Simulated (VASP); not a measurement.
OSZICAR of a VASP run on Mg2Sn (antifluorite):

File OSZICAR:
```
       N       E                     dE             d eps       ncg     rms          rms(c)
DAV:   1     0.977176327539E+02    0.97718E+02   -0.86433E+03   920   0.156E+03
DAV:   2     0.152262735151E+01   -0.96195E+02   -0.94172E+02   935   0.348E+02
DAV:   3    -0.593554160055E+01   -0.74582E+01   -0.71878E+01  1135   0.865E+01
DAV:   4    -0.611133950689E+01   -0.17580E+00   -0.17573E+00  1088   0.148E+01
DAV:   5    -0.611783974099E+01   -0.65002E-02   -0.65001E-02  1247   0.271E+00    0.425E+00
DAV:   6    -0.589705833381E+01    0.22078E+00   -0.15487E-01  1075   0.212E+00    0.250E+00
DAV:   7    -0.581622794368E+01    0.80830E-01   -0.17856E-01  1005   0.362E+00    0.414E-01
DAV:   8    -0.581690765684E+01   -0.67971E-03   -0.83033E-03  1135   0.113E+00    0.165E-01
DAV:   9    -0.581707643044E+01   -0.16877E-03   -0.37397E-04  1080   0.226E-01    0.183E-02
DAV:  10    -0.581707611836E+01    0.31208E-06   -0.15580E-05  1224   0.576E-02    0.523E-03
DAV:  11    -0.581707561037E+01    0.50799E-06   -0.42815E-06   995   0.156E-02
   1 F= 0.97941001E+01 E0= 0.97940618E+01  d E =0.979410E+01
       N       E                     dE             d eps       ncg     rms          rms(c)
DAV:   1    -0.150398822397E+02   -0.92228E+01   -0.18003E+02  1145   0.189E+02    0.219E+01
DAV:   2    -0.287360912289E+01    0.12166E+02   -0.29066E+01  1070   0.174E+02    0.693E+00
DAV:   3    -0.166735755212E+01    0.12063E+01   -0.15097E+00  1296   0.202E+01    0.253E+00
DAV:   4    -0.144243342816E+01    0.22492E+00   -0.24729E-01  1390   0.628E+00    0.391E-01
DAV:   5    -0.143943854736E+01    0.29949E-02   -0.19532E-02  1110   0.231E+00    0.284E-01
DAV:   6    -0.143635893024E+01    0.30796E-02   -0.38032E-03  1345   0.118E+00    0.644E-02
DAV:   7    -0.143637536557E+01   -0.16435E-04   -0.20714E-04  1305   0.160E-01    0.160E-02
DAV:   8    -0.143636543466E+01    0.99309E-05   -0.35877E-05  1135   0.108E-01    0.462E-03
DAV:   9    -0.143636600950E+01   -0.57483E-06   -0.53301E-06   970   0.390E-02
   2 F= 0.10563711E+02 E0= 0.10563642E+02  d E =0.769611E+00
       N       E                     dE             d eps       ncg     rms          rms(c)
DAV:   1    -0.996779911512E+01   -0.85314E+01   -0.12010E+02  1125   0.254E+02    0.116E+01
DAV:   2    -0.580890656902E+01    0.41589E+01   -0.80785E+00  1095   0.474E+01    0.532E+00
DAV:   3    -0.486855298167E+01    0.94035E+00   -0.28692E+00  1214   0.274E+01    0.109E+00
DAV:   4    -0.481274459636E+01    0.55808E-01   -0.16763E-01  1090   0.545E+00    0.395E-01
DAV:   5    -0.480235734448E+01    0.10387E-01   -0.10954E-02  1405   0.159E+00    0.191E-01
DAV:   6    -0.479993957703E+01    0.24178E-02   -0.51911E-03  1120   0.131E+00    0.430E-02
DAV:   7    -0.479980401122E+01    0.13557E-03   -0.11829E-04  1168   0.183E-01    0.176E-02
DAV:   8    -0.479980432820E+01   -0.31698E-06   -0.95877E-06  1113   0.436E-02
   3 F= 0.95595901E+01 E0= 0.95597594E+01  d E =-.234510E+00
       N       E                     dE             d eps       ncg     rms          rms(c)
DAV:   1    -0.474325300631E+01    0.56551E-01   -0.56921E-02  1160   0.442E+00    0.292E-01
DAV:   2    -0.474071644099E+01    0.25366E-02   -0.45831E-03  1095   0.129E+00    0.124E-01
DAV:   3    -0.474024069978E+01    0.47574E-03   -0.11108E-03  1211   0.596E-01    0.287E-02
DAV:   4    -0.474021142589E+01    0.29274E-04   -0.63895E-05   990   0.841E-02    0.696E-03
DAV:   5    -0.474020985972E+01    0.15662E-05   -0.24349E-06  1017   0.173E-02    0.295E-03
DAV:   6    -0.474021026728E+01   -0.40756E-06   -0.94949E-07   605   0.157E-02
   4 F= 0.95588182E+01 E0= 0.95589935E+01  d E =-.235282E+00
```

Q: Which electronic solver shows in the log?

A: It is blocked Davidson (ALGO = Normal, or the opening steps of other solvers). The INCAR had ALGO = Normal.

Q: Can the final energy be trusted as converged?

A: The run converged. It stopped with EDIFF = 1E-6, NELM = 100, NSW = 40 and EDIFFG = -0.02 after 4 ionic steps (PBE GGA, plane waves, VASP's PBE PAW potentials (set 64)). Energy and stress use the plane-wave basis of the starting cell.

The compound is Mg2Sn in the antifluorite structure. This run relaxes it under an external pressure of 45 GPa. Symmetry was kept, so distortions that lower it aren't found.
